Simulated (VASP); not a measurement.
Consider the following.

```
CELL_PARAMETERS angstrom
      1.37464    -2.38094     0.00000
      1.37464     2.38094     0.00000
      0.00000     0.00000     4.44801
ATOMIC_POSITIONS crystal
  Re 0.33333 0.66667 0.25000
  Re 0.66667 0.33333 0.75000
```

The numbers are results of PBEsol GGA, VASP's PBE PAW potentials (set 64) (plane waves; VASP), not measurements. Numerical set-up: 480 eV cut-off, 14×14×8 Γ-centred mesh, first-order Methfessel-Paxton smearing of 0.10 eV, potentials Re.

Each row applies one change to this cell, which was relaxed at other settings and keeps the small stress of the first row; at a fixed cut-off the stress holds a Pulay part, so it need not integrate to ΔE exactly. Stress is in GPa, positive when the cell is compressed.

```
change                                    ΔE (meV/atom)     σxx     σyy    σzz  largest shear component, with its sign (GPa)  largest force (eV/Å)
----------------------------------------  -------------  ------  ------  -----  --------------------------------------------  --------------------
none                                                0.0    0.11    0.11   0.16                                          0.00                 0.000
uniaxial strain of +1.0 % along x                     –   -6.63   -2.61  -2.39                                          0.00                 0.022
isotropic strain of -3.0 %                        164.1   44.88   44.88  44.89                                          0.00                 0.000
atom 1 (Re) moved by 0.025 Å along x                  –   -0.04    0.14  -0.08                                          0.31                 0.123
biaxial strain of +0.5 % in the xz plane              –   -4.58   -2.46  -4.75                                          0.00                 0.008
uniaxial strain of -2.0 % along x                  12.6   15.01    5.68   5.26                                          0.00                 0.043
atom 1 (Re) moved by 0.150 Å along z               30.4    2.86    2.86   5.33                                          0.00                 1.105
uniaxial strain of +4.0 % along x                  42.4  -21.80  -10.64  -9.44                                          0.00                 0.099
atom 2 (Re) moved by 0.025 Å along y                  –   -0.17    0.26  -0.06                                          0.00                 0.124
```

A dash stands where ΔE is too small to be told from the k-mesh's noise; the stresses and forces of those rows still hold. Failed runs are left out, and for metals the shear rows, which the mesh's noise covers.

The compound is Re in the hcp structure.
